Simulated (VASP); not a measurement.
Output of a VASP run:

**OUTCAR**
```
 ion  position               nearest neighbor table
   1  0.717  0.717  0.717-   7 2.03   5 2.03   6 2.03   8 2.27   9 2.27  10 2.27   4 2.99   3 3.04
                             3 3.04   3 3.04
   2  0.217  0.217  0.217-   8 2.03   9 2.03  10 2.03   7 2.27   5 2.27   6 2.27   3 2.99   4 3.04
                             4 3.04   4 3.04
   3  0.001  0.001  0.001-  10 1.92   9 1.92   8 1.92   6 2.07   5 2.07   7 2.07   2 2.99   1 3.04
                             1 3.04   1 3.04
   4  0.501  0.501  0.501-   6 1.92   5 1.92   7 1.92  10 2.07   9 2.07   8 2.07   1 2.99   2 3.04
                             2 3.04   2 3.04
   5  0.776  0.386  0.133-   4 1.92   1 2.03   3 2.07   2 2.27
   6  0.133  0.776  0.386-   4 1.92   1 2.03   3 2.07   2 2.27
   7  0.386  0.133  0.776-   4 1.92   1 2.03   3 2.07   2 2.27
   8  0.633  0.886  0.276-   3 1.92   2 2.03   4 2.07   1 2.27
   9  0.886  0.276  0.633-   3 1.92   2 2.03   4 2.07   1 2.27
  10  0.276  0.633  0.886-   3 1.92   2 2.03   4 2.07   1 2.27
  LATTYP: Found a trigonal (rhomboedric) cell.
 ALAT       =     5.4768478843
 COS(alpha) =     0.5606469389
 Subroutine PRICEL returns:
 Original cell was already a primitive cell.
 Subroutine GETGRP returns: Found  6 space group operations
The static configuration has the point symmetry C_3 .
 The point group associated with its full space group is C_3v.
The dynamic configuration has the point symmetry C_3 .
 Subroutine INISYM returns: Found  6 space group operations
 Subroutine IBZKPT returns following result:
 Found     60 irreducible k-points:

 Following reciprocal coordinates:
            Coordinates               Weight
  0.062500  0.062500  0.062500      2.000000
  0.187500  0.062500  0.062500      6.000000
  0.312500  0.062500  0.062500      6.000000
  0.437500  0.062500  0.062500      6.000000
 -0.437500  0.062500  0.062500      6.000000
 -0.312500  0.062500  0.062500      6.000000
 -0.187500  0.062500  0.062500      6.000000
 -0.062500  0.062500  0.062500      6.000000
  0.187500  0.187500  0.062500      6.000000
  0.312500  0.187500  0.062500     12.000000
  0.437500  0.187500  0.062500     12.000000
 -0.437500  0.187500  0.062500     12.000000
 -0.312500  0.187500  0.062500     12.000000
 -0.187500  0.187500  0.062500     12.000000
 -0.062500  0.187500  0.062500     12.000000
  0.312500  0.312500  0.062500      6.000000
  0.437500  0.312500  0.062500     12.000000
 -0.437500  0.312500  0.062500     12.000000
 -0.312500  0.312500  0.062500     12.000000
 -0.187500  0.312500  0.062500     12.000000
 -0.062500  0.312500  0.062500     12.000000
  0.437500  0.437500  0.062500      6.000000
 -0.437500  0.437500  0.062500     12.000000
 -0.312500  0.437500  0.062500     12.000000
 -0.187500  0.437500  0.062500     12.000000
 -0.062500  0.437500  0.062500     12.000000
 -0.437500 -0.437500  0.062500      6.000000
 -0.312500 -0.437500  0.062500     12.000000
 -0.187500 -0.437500  0.062500     12.000000
 -0.312500 -0.312500  0.062500      6.000000
 -0.187500 -0.312500  0.062500     12.000000
 -0.187500 -0.187500  0.062500      6.000000
  0.187500  0.187500  0.187500      2.000000
  0.312500  0.187500  0.187500      6.000000
  0.437500  0.187500  0.187500      6.000000
 -0.437500  0.187500  0.187500      6.000000
 -0.312500  0.187500  0.187500      6.000000
 -0.187500  0.187500  0.187500      6.000000
  0.312500  0.312500  0.187500      6.000000
  0.437500  0.312500  0.187500     12.000000
   k-points           NKPTS =     60   k-points in BZ     NKDIM =     60   number of bands    NBANDS=     38
   number of dos      NEDOS =    301   number of ions     NIONS =     10
   total plane-waves  NPLWV =  13824
   dimension x,y,z NGX =    24 NGY =   24 NGZ =   24
   dimension x,y,z NGXF=    48 NGYF=   48 NGZF=   48
   ions per type =               2   2   6
   PREC   = accura    normal or accurate (medium, high low for compatibility)
   ISTART =      0    job   : 0-new  1-cont  2-samecut
   ICHARG =      2    charge: 1-file 2-atom 10-const
   ISPIN  =      1    spin polarized calculation?
...
```

OSZICAR:
```
       N       E                     dE             d eps       ncg     rms          rms(c)
DAV:   1     0.243865972930E+03    0.24387E+03   -0.18033E+04  5164   0.779E+02
DAV:   2    -0.101892168580E+03   -0.34576E+03   -0.33316E+03  5686   0.277E+02
DAV:   3    -0.118538167410E+03   -0.16646E+02   -0.16551E+02  5722   0.626E+01
DAV:   4    -0.118783552179E+03   -0.24538E+00   -0.24487E+00  5356   0.679E+00
DAV:   5    -0.118789459484E+03   -0.59073E-02   -0.59049E-02  5446   0.895E-01    0.632E+01
DAV:   6    -0.109524376671E+03    0.92651E+01   -0.78872E+00  5128   0.175E+01    0.323E+01
DAV:   7    -0.107440543346E+03    0.20838E+01   -0.52851E+00  5120   0.149E+01    0.280E+00
DAV:   8    -0.107406385631E+03    0.34158E-01   -0.41936E-01  5028   0.408E+00    0.125E+00
DAV:   9    -0.107402381302E+03    0.40043E-02   -0.22594E-02  5162   0.777E-01    0.284E-01
DAV:  10    -0.107400741001E+03    0.16403E-02   -0.10031E-02  5386   0.531E-01    0.142E-01
DAV:  11    -0.107400774973E+03   -0.33972E-04   -0.39866E-04  5170   0.110E-01    0.603E-02
DAV:  12    -0.107400747418E+03    0.27555E-04   -0.11578E-04  5016   0.462E-02    0.125E-02
DAV:  13    -0.107400748043E+03   -0.62418E-06   -0.71509E-06  5042   0.140E-02
   1 F= -.10740075E+03 E0= -.10740075E+03  d E =-.387091E-23
```

File OUTCAR:
```
------------------------ aborting loop because EDIFF is reached ----------------------------------------
  FORCE on cell =-STRESS in cart. coord.  units (eV):
  Direction    XX          YY          ZZ          XY          YZ          ZX
  --------------------------------------------------------------------------------------
  Total     -190.3567456   -190.3567643   -192.7056589      0.0000000     -0.0000139     -0.0000000
  in kB    -2901.1672813  -2901.1675658  -2936.9663293      0.0000000     -0.0002126     -0.0000000
  external PRESSURE =   -2913.1003922 kB  Pullay stress =       0.0000000 kB
  volume of cell :      105.13
      direct lattice vectors                 reciprocal lattice vectors
     2.566980000  1.482047000  4.605433000     0.194781416  0.112457098  0.072378275
    -2.566980000  1.482047000  4.605433000    -0.194781416  0.112457098  0.072378275
     0.000000000 -2.964093000  4.605433000     0.000000000 -0.224914195  0.072378299
  FREE ENERGIE OF THE ION-ELECTRON SYSTEM (eV)
  ---------------------------------------------------
  free  energy   TOTEN  =      -107.4007480425 eV

  energy  without entropy=     -107.4007480425  energy(sigma->0) =     -107.40074804
```
(Selected blocks of OUTCAR.)

File POSCAR:
```
LiTaO3
1
    2.5669800000     1.4820470000     4.6054330000
   -2.5669800000     1.4820470000     4.6054330000
    0.0000000000    -2.9640930000     4.6054330000
Li Ta O
2 2 6
Direct
  0.7167800000   0.7167800000   0.7167800000
  0.2167800000   0.2167800000   0.2167800000
  0.0005430000   0.0005430000   0.0005430000
  0.5005430000   0.5005430000   0.5005430000
  0.7755300000   0.3856900000   0.1332700000
  0.1332700000   0.7755300000   0.3856900000
  0.3856900000   0.1332700000   0.7755300000
  0.6332700000   0.8856900000   0.2755300000
  0.8856900000   0.2755300000   0.6332700000
  0.2755300000   0.6332700000   0.8856900000
```

Question: Write an INCAR and KPOINTS that could have produced this output.

Answer: One answer among several that fit: the input of the run itself, PBEsol GGA, plane waves, VASP's PBE PAW potentials (set 64).

KPOINTS:
```
Automatic mesh
0
Gamma
8 8 8
0.5 0.5 0.5
```

### INCAR
```
ALGO = Normal
EDIFF = 1E-6
ENCUT = 160
GGA = PS
ISIF = 2
ISMEAR = 0
LASPH = .True.
LCHARG = .False.
LMAXMIX = 6
LREAL = .False.
LWAVE = .False.
NELM = 100
PREC = Accurate
SIGMA = 0.01
SYSTEM = LiTaO3
```

POTCAR, in this order: Li_sv Ta_pv O (PBE.64 set). Program: vasp_std.

At this cut-off the stress carries a Pulay error, which pulls relaxed volumes low.

The structure comes from a computed database's LiTaO3 entry; how it stands against other phases isn't given here. The cell was not relaxed at this level. The run is one of a series of settings (ENCUT = 160 against the base run), some of them coarse on purpose.
